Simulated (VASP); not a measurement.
A convergence study with VASP on VN (rock salt): a few settings are varied, all else stays as given below, so the limit is that of these other settings. The cell's lengths are 1 % over those of the tabulated start and one atom is moved, so it is off equilibrium.

```xyz
2
Lattice="0.0000 2.0907 2.0907 2.0907 0.0000 2.0907 2.0907 2.0907 0.0000" Properties=species:S:1:pos:R:3 pbc="T T T"
V      0.0000     0.0000     0.0000
N      2.1513     2.0907     2.0907
```

Method: PBE GGA, VASP's PBE PAW potentials (set 64) (plane waves; VASP). The last row used: LREAL = Auto, 700 eV cut-off, 13×13×13 Γ-centred mesh, first-order Methfessel-Paxton smearing of 0.10 eV, potentials V_sv N.

| setting | E (eV/atom) | pressure (GPa) | plane waves |
|---|---|---|---|
| ENCUT = 400, LREAL = .FALSE., PREC = Normal | -9.6328 | -17.35 | 339 |
| ENCUT = 500, LREAL = .FALSE., PREC = Normal | -9.6330 | -12.39 | 487 |
| ENCUT = 600, LREAL = .FALSE., PREC = Normal | -9.6335 | -12.44 | 623 |
| ENCUT = 700, LREAL = .FALSE., PREC = Normal | -9.6353 | ___ | 783 |
| ENCUT = 500, LREAL = .FALSE., PREC = Accurate | -9.6328 | -12.42 | 487 |
| ENCUT = 600, LREAL = .FALSE., PREC = Accurate | -9.6335 | -12.44 | 623 |
| ENCUT = 400, LREAL = Auto, PREC = Normal | -9.6345 | -17.37 | 339 |
| ENCUT = 500, LREAL = Auto, PREC = Normal | -9.6340 | -12.77 | 487 |
| ENCUT = 600, LREAL = Auto, PREC = Normal | -9.6342 | -12.41 | 623 |
| ENCUT = 700, LREAL = Auto, PREC = Normal | -9.6351 | -12.53 | 783 |
| ENCUT = 400, LREAL = Auto, PREC = Accurate | -9.6307 | ___ | 339 |
| ENCUT = 500, LREAL = Auto, PREC = Accurate | -9.6328 | -12.41 | 487 |
| ENCUT = 600, LREAL = Auto, PREC = Accurate | -9.6339 | -12.43 | 623 |
| ENCUT = 700, LREAL = Auto, PREC = Accurate | -9.6355 | -12.13 | 783 |

Q: Complete the blanks.

A: 
- ENCUT = 400, LREAL = Auto, PREC = Accurate, pressure (GPa): -17.56
- ENCUT = 700, LREAL = .FALSE., PREC = Normal, pressure (GPa): -12.49

VASP warned of too few bands at ENCUT = 400, LREAL = .FALSE., PREC = Normal; ENCUT = 500, LREAL = .FALSE., PREC = Normal; ENCUT = 600, LREAL = .FALSE., PREC = Normal; ENCUT = 700, LREAL = .FALSE., PREC = Normal; ENCUT = 500, LREAL = .FALSE., PREC = Accurate; ENCUT = 600, LREAL = .FALSE., PREC = Accurate; ENCUT = 400, LREAL = Auto, PREC = Normal; ENCUT = 500, LREAL = Auto, PREC = Normal; ENCUT = 600, LREAL = Auto, PREC = Normal; ENCUT = 700, LREAL = Auto, PREC = Normal; ENCUT = 400, LREAL = Auto, PREC = Accurate; ENCUT = 500, LREAL = Auto, PREC = Accurate; ENCUT = 600, LREAL = Auto, PREC = Accurate; ENCUT = 700, LREAL = Auto, PREC = Accurate.

Left out are rungs that failed or repeat a setting and relaxations that didn't move; long series are thinned to 24 rows.

The compound is VN in the rock salt structure, which distorts at low temperature. The cell was not relaxed at this level, it is distorted from the ideal structure. The run is not spin-polarised, so no magnetic state was tried. VASP warned in every row that the highest band is occupied, so more bands are needed. Differences of a few meV/atom or a few tenths of a GPa between rows may stem from this and don't show convergence with the cut-off.
